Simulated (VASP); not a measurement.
KNbO₃ (space group Amm2): the measured cell of entry 2310011 of the Crystallography Open Database is

KNbO3 has the orthorhombic space group Amm2 (No. 38), Pearson symbol oS10. Conventional cell: a = 3.971 Å, b = 5.697 Å, c = 5.720 Å, α = β = γ = 90.00°. Nb on 2a has 2 O at 1.865 Å and 2 O at 1.989 Å and 2 O at 2.180 Å (octahedral). K on 2b has 12 O at 2.792–2.883 Å (cuboctahedral). O1 on 2b has 2 Nb at 1.989 Å and 4 K at 2.837–2.883 Å (octahedral). O2 on 4d has 1 Nb at 1.865 Å and 1 Nb at 2.180 Å and 4 K at 2.792–2.873 Å (octahedral). (Neighbours: up to the widest gap in distance over summed covalent radii, below 1.35, at either atom; cation-cation and far metal-metal contacts left out.)
(The calculation used a cell of 5 atoms; values per cell refer to that cell.)

Method: r2SCAN+rVV10, VASP's PBE PAW potentials (set 64) (plane waves; VASP). Settings: 520 eV cut-off, 6×6×6 Γ-centred mesh, tetrahedra with Blöchl corrections, potentials Nb_sv K_sv O.

The calculation is for a static lattice at zero pressure; the measurement, whose temperature isn't given here, holds thermal and zero-point expansion. The entry's conditions were not checked, so it may have been measured under pressure.

### Question
How far does the relaxed conventional cell lie from the measured one?

### Answer

```tsv
	measured	computed	difference
a (Å)	3.971	3.963	-0.2 %
b (Å)	5.697	5.692	-0.1 %
c (Å)	5.720	5.712	-0.1 %
V (Å³/atom)	12.94	12.89	-0.4 %
```

The structure comes from a measured KNbO3 entry (Amm2) of the Crystallography Open Database, whose conditions weren't checked. It was relaxed first. Symmetry was kept, so distortions that lower it aren't found.
